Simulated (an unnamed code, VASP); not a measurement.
# Te2As2W (2H-WTe2 under arsenene, AB) in two plane-wave programs, part 2 of 2

Aim: how closely do two programs agree when they are given the same cell, functional and k mesh? Of the first pair: The structure shown is the start of the unnamed-code relaxation below; VASP solves that cell, so the two are compared at the walk's first step.

VASP 6.6.1 and the unnamed code.

So far: Starting point; the unnamed code: relaxation, PBE with D3(BJ); VASP: single point, PBE with D3(BJ), start cell, pair 1.

**4. Differences**

Known differences besides the potentials themselves: the unnamed code cuts the interaction across the vacuum, VASP repeats the sheet with a dipole correction (LDIPOL); the data sets hold 76 valence electrons in the unnamed code (on its default PAW (the set named soft_2) files) and 28 in VASP; the cutoff is 420 eV in the unnamed code and 520 eV in VASP. Total energies have different zeros and are not compared.

Forces (eV/Å; atoms numbered as in POSCAR):

| atom | unnamed code x, y, z | VASP x, y, z |
| --- | --- | --- |
| Te1 | 0.000, 0.000, 2.198 | 0.000, 0.000, 2.272 |
| Te2 | 0.000, 0.000, -2.073 | 0.000, 0.000, -2.143 |
| W3 | 0.000, 0.000, -0.043 | 0.000, 0.000, -0.044 |
| As4 | 0.000, 0.000, 0.035 | 0.000, 0.000, -0.055 |
| As5 | 0.000, 0.000, -0.117 | 0.000, 0.000, -0.029 |

The forces differ by 42 meV/Å r.m.s., which is 5.2 % of the r.m.s. force of 0.807 eV/Å (both taken over all components). Where the cell holds vacuum, a pressure given here is an average over it and none of the material.

**5. The unnamed code: relaxation, PBE with D3(BJ)**

This run makes the geometry at which the two programs are then compared.

The structure compared here is the end of the unnamed-code relaxation.

This is the run of step 2 again, met here at its other cell.

**6. VASP: single point, PBE with D3(BJ), relaxed cell, pair 2**

The same cell, functional, mesh and smearing now go to VASP, with its own data sets.

Input file INCAR:

```
SYSTEM = Te2As2W
PREC = Accurate
ENCUT = 520
EDIFF = 1E-06
NELM = 120
ISMEAR = -1
SIGMA = 0.05
LREAL = .FALSE.
ALGO = Normal
GGA = PE
IVDW = 12
NBANDS = 20
LASPH = .TRUE.
LORBIT = 11
LWAVE = .FALSE.
LCHARG = .FALSE.
ISIF = 2
LDIPOL = .TRUE.
IDIPOL = 3
DIPOL = 0.5 0.5 0.302
LVHAR = .TRUE.
GGA_COMPAT = .FALSE.
EFERMI = MIDGAP
NELMDL = -8
KPAR = 2
```

Input file POSCAR:

```
Te2As2W
1.0
    3.5394547165      0.0000000000      0.0000000000
   -1.7697273583      3.0652577001      0.0000000000
    0.0000000000      0.0000000000     40.8672636851
Te W As
2 1 2
Direct
    0.3333333333      0.6666666667      0.2031210544
    0.3333333333      0.6666666667      0.2917924228
    0.0000000000      0.0000000000      0.2474183103
    0.0000000000      0.0000000000      0.3658671713
    0.6666666667      0.3333333333      0.4001650933
```

Input file KPOINTS:

```
Automatic mesh
0
Gamma
9 9 1
0 0 0
```

Potentials, in the order of the species: Te, W and As (PBE family, release 64).

The run is started by

```sh
mpirun -np 2 vasp_std
```

Numbers of over 12 decimals in the logs are rounded to 6 here.

What it wrote:

```text
[... set-up lines as in an earlier step ...]
 entering main loop
       N       E                     dE             d eps       ncg     rms          rms(c)
DAV:   1     0.193448194590E+03    0.19345E+03   -0.84737E+03   480   0.976E+02
DAV:   2    -0.481276090094E+01   -0.19826E+03   -0.19039E+03   752   0.168E+02
DAV:   3    -0.285469545663E+02   -0.23734E+02   -0.23490E+02   592   0.682E+01
DAV:   4    -0.295123282299E+02   -0.96537E+00   -0.95984E+00   808   0.159E+01
[...]
DAV:  26    -0.287375999375E+02   -0.22753E-05   -0.31505E-08   360   0.529E-04    0.584E-04
DAV:  27    -0.287376015479E+02   -0.16104E-05   -0.33145E-08   356   0.466E-04    0.499E-04
DAV:  28    -0.287376018210E+02   -0.27303E-06   -0.88393E-10   280   0.247E-04
   1 F= -.30693333E+02 E0= -.30693330E+02  d E =-.638920E-05
```

Parts of OUTCAR (step 6):

```text
 Edisp (eV)   -1.95573

  Total      -0.12520    -0.12520    -0.14986     0.00000     0.00000     0.00000
  in kB      -0.45241    -0.45241    -0.54152     0.00000     0.00000     0.00000
  external pressure =       -0.48 kB  Pullay stress =        0.00 kB

 POSITION                                       TOTAL-FORCE (eV/Angst)
 -----------------------------------------------------------------------------------
     -0.00000      2.04351      8.30100        -0.000000      0.000000      0.070722
     -0.00000      2.04351     11.92476         0.000000      0.000000     -0.066233
      0.00000      0.00000     10.11131        -0.000000      0.000000      0.000532
      0.00000      0.00000     14.95199         0.000000      0.000000     -0.101820
      1.76973      1.02175     16.35365         0.000000     -0.000000      0.096799
 -----------------------------------------------------------------------------------
    total drift:                                0.000000     -0.000000     -0.000093

  FREE ENERGIE OF THE ION-ELECTRON SYSTEM (eV)
  ---------------------------------------------------
  free  energy   TOTEN  =       -30.6933329752 eV

  energy  without entropy=      -30.6933265860  energy(sigma->0) =      -30.69332978

[... 1 part as in an earlier step ...]

[... 2 further parts left out ...]
[key lines of the parts left out:]
E-fermi :  -1.2578
```

**7. Differences**

What differs besides the data sets and the points named for the pairs above, as far as they apply: the data sets hold 76 valence electrons in the unnamed code (on its default PAW (the set named soft_2) files) and 28 in VASP. Total energies have different zeros and are not compared.

Both answers:

| quantity | unnamed code | VASP | difference |
| --- | --- | --- | --- |
| gap on the k mesh (eV) | 0.998 | 0.978 | +0.020 |

Forces (eV/Å; atoms numbered as in POSCAR):

| atom | unnamed code x, y, z | VASP x, y, z |
| --- | --- | --- |
| Te1 | 0.000, 0.000, 0.000 | 0.000, 0.000, 0.071 |
| Te2 | 0.000, 0.000, 0.000 | 0.000, 0.000, -0.066 |
| W3 | 0.000, 0.000, 0.002 | 0.000, 0.000, 0.001 |
| As4 | 0.000, 0.000, -0.004 | 0.000, 0.000, -0.102 |
| As5 | 0.000, 0.000, 0.002 | 0.000, 0.000, 0.097 |

The forces differ by 43 meV/Å r.m.s., where the r.m.s. force is 0.001 eV/Å in the unnamed code and 0.044 eV/Å in VASP: the atoms lie near their places of rest in the unnamed code, so a percentage would say little (all taken over all components). A gap on the mesh is an upper bound, since the band edges may lie between its points; neither run holds spin-orbit coupling, which can move the band edges of a compound of W. Where the cell holds vacuum, a pressure given here is an average over it and none of the material.

**8. Results**

```
r.m.s. force difference (single point, PBE with D3(BJ), start cell, pair 1)   : 5.2 % of the r.m.s. force
r.m.s. force difference (single point, PBE with D3(BJ), relaxed cell, pair 2) : 43 meV/Å
```

The r.m.s. force difference is 43 meV/Å (single point, PBE with D3(BJ), relaxed cell, pair 2), beyond the 12 meV/Å picked in this series as the mark of a large difference. The data sets hold unlike numbers of valence electrons (76 in the unnamed code and 28 in VASP), so part of the differences may come from the potentials. What causes the difference of the single point, PBE with D3(BJ), start cell, pair 1 pair stays open here. What causes the difference of the single point, PBE with D3(BJ), relaxed cell, pair 2 pair stays open here. How closely two codes agree says nothing of how well the functional describes the real material.

[Lines on the potential files, build, host, timing and source positions are cut from VASP's logs without a mark.]

[Logs are printed without paths, hosts, clocks, repeated set-up lines and the standing remarks that a program may print on its own settings, such as how far it seeks lower states.]

[Hosts, paths, dates, database ids (printed as entryN), source tags and the programs' standing remarks are cut or masked in the printed files.]

[VASP runs that did not converge can be left out without a line of their own.]
